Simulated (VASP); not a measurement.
Method: PBE GGA, VASP's PBE PAW potentials (set 64) (plane waves; VASP).

VASP ran on this input.

INCAR:
```
SYSTEM = CoAl(110) slab
PREC = Normal
ENCUT = 400
EDIFF = 1E-6
NELM = 100
ALGO = Normal
LREAL = .FALSE.
LASPH = .TRUE.
ISMEAR = 1
SIGMA = 0.1
GGA = PE
LMAXMIX = 4
LWAVE = .FALSE.
LCHARG = .FALSE.
NELMIN = 4
LDIPOL = .TRUE.
IDIPOL = 3
DIPOL = 0.5 0.5 0.5
LVHAR = .TRUE.
LORBIT = 11
```

**POSCAR**
```
CoAl(110) slab
1
    2.8511760628     0.0000000000     0.0000000000
    0.0000000000     4.0321720678     0.0000000000
    0.0000000000     0.0000000000    25.0341502803
Al Co
5 5
Direct
  0.5000000000   1.0000000000   0.3348525067
  0.5000000000   0.5000000000   0.4194333384
  0.5000000000   1.0000000000   0.5000000000
  0.5000000000   0.5000000000   0.5805666616
  0.5000000000   1.0000000000   0.6651474933
  1.0000000000   0.5000000000   0.3424614940
  1.0000000000   1.0000000000   0.4201821013
  1.0000000000   0.5000000000   0.5000000000
  0.0000000000   1.0000000000   0.5798178987
  0.0000000000   0.5000000000   0.6575385060
```

### KPOINTS
```
Automatic mesh
0
Gamma
10 7 1
0 0 0
```

POTCAR, in this order: Al Co (PBE.64 set). Program: vasp_std. Read from the step before: WAVECAR.

The resulting files:

**OSZICAR**
```
       N       E                     dE             d eps       ncg     rms          rms(c)
DAV:   1    -0.568609758089E+02   -0.56861E+02   -0.55707E-04  3256   0.400E-01    0.143E-01
DAV:   2    -0.568694939869E+02   -0.85182E-02   -0.36016E-02  2992   0.327E+00    0.110E+00
DAV:   3    -0.568606758010E+02    0.88182E-02   -0.27988E-02  2984   0.286E+00    0.417E-02
DAV:   4    -0.568607944097E+02   -0.11861E-03   -0.65724E-04  2552   0.234E-01    0.434E-02
DAV:   5    -0.568607933848E+02    0.10249E-05   -0.11207E-04  2424   0.182E-01    0.189E-02
DAV:   6    -0.568607909520E+02    0.24327E-05   -0.15424E-05  2472   0.539E-02    0.831E-03
DAV:   7    -0.568607907027E+02    0.24929E-06   -0.18961E-06   940   0.186E-02
   1 F= -.56860791E+02 E0= -.56858194E+02  d E =-.779103E-02
```

File OUTCAR:
```
------------------------ aborting loop because EDIFF is reached ----------------------------------------
  FORCE on cell =-STRESS in cart. coord.  units (eV):
  Direction    XX          YY          ZZ          XY          YZ          ZX
  --------------------------------------------------------------------------------------
  Total       -5.6088232     -3.3621345      0.0138346      0.0000000      0.0000000      0.0000000
  in kB      -31.2238454    -18.7167187      0.0770163      0.0000000      0.0000000      0.0000000
  external PRESSURE =     -16.6211826 kB  Pullay stress =       0.0000000 kB
  volume of cell :      287.80
      direct lattice vectors                 reciprocal lattice vectors
     2.851176063  0.000000000  0.000000000     0.350732462  0.000000000  0.000000000
     0.000000000  4.032172068  0.000000000     0.000000000  0.248005289  0.000000000
     0.000000000  0.000000000 25.034150280     0.000000000  0.000000000  0.039945434
 POSITION                                       TOTAL-FORCE (eV/Angst)
 -----------------------------------------------------------------------------------
      1.42559      0.00000      8.38275        -0.000000      0.000000     -0.005858
      1.42559      2.01609     10.50016        -0.000000     -0.000000     -0.011662
      1.42559      0.00000     12.51708        -0.000000      0.000000      0.000000
      1.42559      2.01609     14.53399         0.000000      0.000000      0.011662
      1.42559      0.00000     16.65140         0.000000      0.000000      0.005858
      0.00000      2.01609      8.57323         0.000000     -0.000000     -0.005068
      0.00000      0.00000     10.51890         0.000000     -0.000000     -0.023601
      0.00000      2.01609     12.51708        -0.000000      0.000000      0.000000
      0.00000      0.00000     14.51525        -0.000000      0.000000      0.023601
      0.00000      2.01609     16.46092        -0.000000      0.000000      0.005068
 -----------------------------------------------------------------------------------
    total drift:                                0.000000     -0.000000      0.000000
  FREE ENERGIE OF THE ION-ELECTRON SYSTEM (eV)
  ---------------------------------------------------
  free  energy   TOTEN  =       -56.8607907027 eV

  energy  without entropy=      -56.8529996718  energy(sigma->0) =      -56.85819369

 total charge

# of ion       s       p       d       tot
------------------------------------------
    1        0.422   0.369   0.000   0.791
    2        0.401   0.432   0.000   0.833
    3        0.397   0.430   0.000   0.827
    4        0.401   0.432   0.000   0.833
    5        0.422   0.369   0.000   0.791
    6        0.426   0.409   7.457   8.292
    7        0.433   0.482   7.494   8.409
    8        0.435   0.504   7.500   8.440
    9        0.433   0.482   7.494   8.409
   10        0.426   0.409   7.457   8.292
--------------------------------------------------
tot          4.197   4.318  37.403  45.918
```
(Selected blocks of OUTCAR.)

OUTCAR:
```
 val. band max:        1.2937395894   @ k =   0.5000   0.0000   0.0000

 cond. band min:       1.2970405340   @ k =   0.4000   0.2857   0.0000


 Fermi energy:         1.2941489190

 k-point     1 :       0.0000    0.0000    0.0000
  band No.  band energies     occupation
      1      -9.1493      2.00000
      2      -8.1047      2.00000
      3      -6.7144      2.00000
      4      -5.0735      2.00000
      5      -3.8493      2.00000
      6      -1.8348      2.00000
      7      -1.7540      2.00000
      8      -1.4017      2.00000
      9      -1.3639      2.00000
     10      -1.2758      2.00000
     11      -1.0321      2.00000
     12      -1.0268      2.00000
     13      -0.9900      2.00000
     14      -0.9625      2.00000
     15      -0.3002      2.00000
     16      -0.1674      2.00000
     17      -0.0502      2.00000
     18       0.0876      2.00000
     19       0.0955      2.00000
     20       0.1490      2.00000
     21       0.3345      2.00000
     22       0.3397      2.00000
     23       0.5097      2.00000
     24       0.5165      2.00000
     25       0.6361      2.00000
     26       0.7854      2.00000
     27       0.8138      2.00000
     28       0.8157      2.00000
     29       0.8536      2.00000
     30       0.8669      2.00000
     31       0.9013      2.00000
     32       0.9171      2.00000
     33       1.9594     -0.00000
     34       3.2026     -0.00000
     35       4.4205      0.00000
     36       4.7885      0.00000

 k-point     2 :       0.1000    0.0000    0.0000
  band No.  band energies     occupation
      1      -8.9621      2.00000
      2      -7.9229      2.00000
      3      -6.5419      2.00000
      4      -4.9208      2.00000
      5      -3.7301      2.00000
      6      -1.6879      2.00000
      7      -1.6719      2.00000
      8      -1.3639      2.00000
      9      -1.3608      2.00000
     10      -1.3560      2.00000
     11      -1.0799      2.00000
     12      -1.0679      2.00000
...
```

The cell is a thin slab with vacuum, built from CoAl (CsCl type): (110) face. The run is not spin-polarised, so no magnetic state was tried.
